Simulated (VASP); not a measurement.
```
CdI2
1.0
    2.12000    -3.67195     0.00000
    2.12000     3.67195     0.00000
    0.00000     0.00000     6.86000
Cd I
1 2
Direct
  0.00000   0.00000   0.00000
  0.33333   0.66667   0.24900
  0.66667   0.33333   0.75100
```

The base run (VASP): PBE GGA, plane waves, VASP's PBE PAW potentials (set 64). Run with 400 eV cut-off, 6×6×3 Γ-centred mesh, Gaussian smearing of 0.050 eV, potentials Cd I.

The base run took about 20 core-seconds. The timings are rough (shared machines, no repeats); factors under 2 mean little.

Pressures at a finite cut-off, here 400 eV, hold a Pulay part, which the 800 eV run with the same potentials puts at about 0.2 GPa.

```
setting                                      cost over the base run  electronic steps       bands  pressure (GPa)
-------------------------------------------  ----------------------  ----------------  ----------  --------------
base run                                                  reference                13          17            1.88
ENCUT = 520                                    within a factor of 2                13          17            2.09
ENCUT = 800                                           about 2 times                13          17            2.09
ENCUT = 800, POTCAR Cd_sv_GW I (PBE.64 set)              (withheld)        (withheld)  (withheld)      (withheld)
```

Problem. Fill in the missing entries.

Solution. 
- ENCUT = 800, POTCAR Cd_sv_GW I (PBE.64 set), cost over the base run: about 3 times
- ENCUT = 800, POTCAR Cd_sv_GW I (PBE.64 set), electronic steps: 12
- ENCUT = 800, POTCAR Cd_sv_GW I (PBE.64 set), bands: 21
- ENCUT = 800, POTCAR Cd_sv_GW I (PBE.64 set), pressure (GPa): 1.92

Left out are runs that failed, have no time on record or changed the cell.

The compound is CdI2 in the 1T layered structure. The cell was not relaxed at this level.
